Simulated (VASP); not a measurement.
# TaVN₂: spin-polarised run without U

TaVN₂, P4/mmm (no. 123), 8 atoms in the cell. PBE; PAW potentials Ta_pv, V_sv, N (PBE set).

Form of DFT+U: none; U: none; Moments started: antiparallel.

## Input

INCAR:
```
ALGO = Normal
AMIX = 0.2
AMIX_MAG = 0.8
BMIX = 1E-4
BMIX_MAG = 1E-4
EDIFF = 1E-6
ENCUT = 520
GGA = PE
ISIF = 2
ISMEAR = 0
ISPIN = 2
LASPH = T
LCHARG = F
LMAXMIX = 4
LORBIT = 11
LREAL = F
LWAVE = F
MAGMOM = 0 0 3 -3 0 0 0 0
NELM = 200
PREC = Accurate
SIGMA = 0.05
```

KPOINTS:
```
k-points
0
Gamma
  7 5 5
```

POSCAR:
```
TaVN2
1.0
   -3.0498670000      0.0000000000      0.0000000000
    0.0000000000     -3.0498670000     -4.2960620000
    0.0000000000     -3.0498670000      4.2960620000
Ta V N
2 2 4
Direct
    0.0000000000      0.5000000000      0.5000000000
    0.0000000000      0.0000000000      0.0000000000
    0.5000000000      0.0000000000      0.5000000000
    0.5000000000      0.5000000000      0.0000000000
    0.5000000000      0.2500000000      0.2500000000
    0.5000000000      0.7500000000      0.7500000000
    0.0000000000      0.2500000000      0.7500000000
    0.0000000000      0.7500000000      0.2500000000
```

Commands:
```
cat potpaw_PBE.64/Ta_pv/POTCAR potpaw_PBE.64/V_sv/POTCAR potpaw_PBE.64/N/POTCAR > POTCAR
mpirun -np 4 vasp_std > vasp.out
```

## Result

- Gap (eV): 0.00
- Largest site moment (muB): 0.89

The moments started antiparallel.

Limits: The cell is the same for all forms and was relaxed for none; one set of starting moments was run, so another spin state or magnetic order may lie lower.

VASP 6.6.1 took 68 s on 4 cores (Intel Xeon Platinum 8488C (Sapphire Rapids)), a shared host.
